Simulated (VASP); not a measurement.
Method: PBEsol GGA, VASP's PBE PAW potentials (set 64) (plane waves; VASP).

VASP input:

**POSCAR**
```
LiTaO3
1
    2.5669800000     1.4820470000     4.6054330000
   -2.5669800000     1.4820470000     4.6054330000
    0.0000000000    -2.9640930000     4.6054330000
Li Ta O
2 2 6
Direct
  0.7167800000   0.7167800000   0.7167800000
  0.2167800000   0.2167800000   0.2167800000
  0.0005430000   0.0005430000   0.0005430000
  0.5005430000   0.5005430000   0.5005430000
  0.7755300000   0.3856900000   0.1332700000
  0.1332700000   0.7755300000   0.3856900000
  0.3856900000   0.1332700000   0.7755300000
  0.6332700000   0.8856900000   0.2755300000
  0.8856900000   0.2755300000   0.6332700000
  0.2755300000   0.6332700000   0.8856900000
```

INCAR:
```
# general
SYSTEM  = LiTaO3
PREC    = Accurate
ENCUT   = 400   # plane-wave cut-off (eV)
LREAL   = .FALSE.   # projection in real space or not
LASPH   = .TRUE.   # aspherical one-centre terms

# electronic loop
EDIFF   = 1E-6
NELM    = 100   # most electronic steps
ALGO    = Normal   # blocked Davidson
LMAXMIX = 6   # l cut-off of mixed one-centre charges

# smearing
ISMEAR  = 0
SIGMA   = 0.01   # width (eV)

# functional
GGA     = PS

# ions
ISIF    = 2   # forces and stress, cell fixed

# output
LWAVE   = .FALSE.
LCHARG  = .FALSE.
```

**KPOINTS**
```
Automatic mesh
0
Gamma
8 8 8
0.5 0.5 0.5
```

POTCAR, in this order: Li_sv Ta_pv O (PBE.64 set). Program: vasp_std.

### Question
What will the output report for the number of irreducible k-points (NKPTS), largest plane-wave count, number of space-group operations, FFT grid (NGX, NGY, NGZ)?

### Answer

```json
{
 "number of irreducible k-points (NKPTS)": "60",
 "largest_plane_wave_count": "1940",
 "number_of_space_group_operations": "6",
 "FFT grid (NGX, NGY, NGZ)": "36 × 36 × 36"
}
```

The structure comes from a computed database's LiTaO3 entry; how it stands against other phases isn't given here. The cell was not relaxed at this level.
